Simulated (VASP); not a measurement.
Method: PBE GGA, VASP's PBE PAW potentials (set 64) (plane waves; VASP 6.6.1).

VASP ran on this input.

### POSCAR
```
SiC
1
    3.0282530000     0.0000000000     0.0000000000
   -1.5141260000     2.6225440000     0.0000000000
    0.0000000000     0.0000000000    19.8056320000
Si C
8 8
Direct
  0.3333330000   0.6666670000   0.8752000000
  0.6666670000   0.3333330000   0.3752000000
  0.3333330000   0.6666670000   0.6249900000
  0.6666670000   0.3333330000   0.1249900000
  0.0000000000   0.0000000000   0.0000900000
  0.0000000000   0.0000000000   0.5000900000
  0.6666670000   0.3333330000   0.7501000000
  0.3333330000   0.6666670000   0.2501000000
  0.3333330000   0.6666670000   0.3441300000
  0.6666670000   0.3333330000   0.8441300000
  0.6666670000   0.3333330000   0.2187200000
  0.3333330000   0.6666670000   0.7187200000
  0.0000000000   0.0000000000   0.5938500000
  0.0000000000   0.0000000000   0.0938500000
  0.3333330000   0.6666670000   0.9689300000
  0.6666670000   0.3333330000   0.4689300000
```

### KPOINTS
```
Automatic mesh
0
Gamma
2 2 2
0.5 0.5 0.5
```

INCAR:
```
SYSTEM = SiC
PREC = Accurate
ENCUT = 200
EDIFF = 1E-6
NELM = 100
ALGO = Normal
LREAL = Auto
LASPH = .TRUE.
ISMEAR = -1
SIGMA = 0.272
GGA = PE
LWAVE = .FALSE.
LCHARG = .FALSE.
ISIF = 2
```

POTCAR, in this order: Si C (PBE.64 set). Program: vasp_std.

Output

### OSZICAR
```
       N       E                     dE             d eps       ncg     rms          rms(c)
DAV:   1     0.888315952297E+02    0.88832E+02   -0.16039E+04   164   0.645E+02
DAV:   2    -0.123296168672E+03   -0.21213E+03   -0.20159E+03   206   0.169E+02
DAV:   3    -0.132671660611E+03   -0.93755E+01   -0.93165E+01   200   0.375E+01
DAV:   4    -0.132790361860E+03   -0.11870E+00   -0.11849E+00   208   0.444E+00
DAV:   5    -0.132791689622E+03   -0.13278E-02   -0.13272E-02   200   0.477E-01    0.247E+01
DAV:   6    -0.123738827449E+03    0.90529E+01   -0.22479E+01   192   0.162E+01    0.121E+01
DAV:   7    -0.122939375583E+03    0.79945E+00   -0.46546E+00   208   0.739E+00    0.356E+00
DAV:   8    -0.122863053153E+03    0.76322E-01   -0.43107E-01   192   0.233E+00    0.785E-01
DAV:   9    -0.122859599037E+03    0.34541E-02   -0.22794E-02   200   0.642E-01    0.173E-01
DAV:  10    -0.122859851111E+03   -0.25207E-03   -0.82950E-04   200   0.126E-01    0.632E-02
DAV:  11    -0.122859922249E+03   -0.71138E-04   -0.10639E-04   208   0.483E-02    0.136E-02
DAV:  12    -0.122859929375E+03   -0.71260E-05   -0.71862E-06   200   0.141E-02    0.576E-03
DAV:  13    -0.122859931779E+03   -0.24045E-05   -0.21593E-06   144   0.725E-03    0.294E-03
DAV:  14    -0.122859931743E+03    0.35843E-07   -0.10007E-07   136   0.192E-03
   1 F= -.12285993E+03 E0= -.12285700E+03  d E =-.585500E-02
```

### OUTCAR
```
------------------------ aborting loop because EDIFF is reached ----------------------------------------
  FORCE on cell =-STRESS in cart. coord.  units (eV):
  Direction    XX          YY          ZZ          XY          YZ          ZX
  --------------------------------------------------------------------------------------
  Total      -13.5822342    -13.5822339     -9.9396836     -0.0000026      0.0000000      0.0000000
  in kB     -138.3496779   -138.3496750   -101.2463787     -0.0000264      0.0000000      0.0000000
  external PRESSURE =    -125.9819105 kB  Pullay stress =       0.0000000 kB
  volume of cell :      157.29
      direct lattice vectors                 reciprocal lattice vectors
     3.028253000  0.000000000  0.000000000     0.330223399  0.190654508  0.000000000
    -1.514126000  2.622544000  0.000000000     0.000000000  0.381309141  0.000000000
     0.000000000  0.000000000 19.805632000     0.000000000  0.000000000  0.050490689
  FREE ENERGIE OF THE ION-ELECTRON SYSTEM (eV)
  ---------------------------------------------------
  free  energy   TOTEN  =      -122.8599317435 eV

  energy  without entropy=     -122.8540767460  energy(sigma->0) =     -122.85700424
```
(Selected blocks of OUTCAR.)

At this cut-off the stress carries a Pulay error, which pulls relaxed volumes low. The cell is compressed, so a converged run would give a positive pressure: the negative sign here comes from the coarse settings.

The structure comes from a computed database's SiC entry, with the cell scaled to below its equilibrium size; how it stands against other phases isn't given here. The cell was not relaxed at this level. The k-mesh is coarse (spacing up to 1.20 per Å, 2π included), so the numbers may not be converged in it. The run is one of a series of settings (ENCUT = 200, ISMEAR = -1, SIGMA = 0.272, KPOINTS 2×2×2 Γ-centred mesh shifted by (0.5, 0.5, 0.5) against the base run), some of them coarse on purpose.
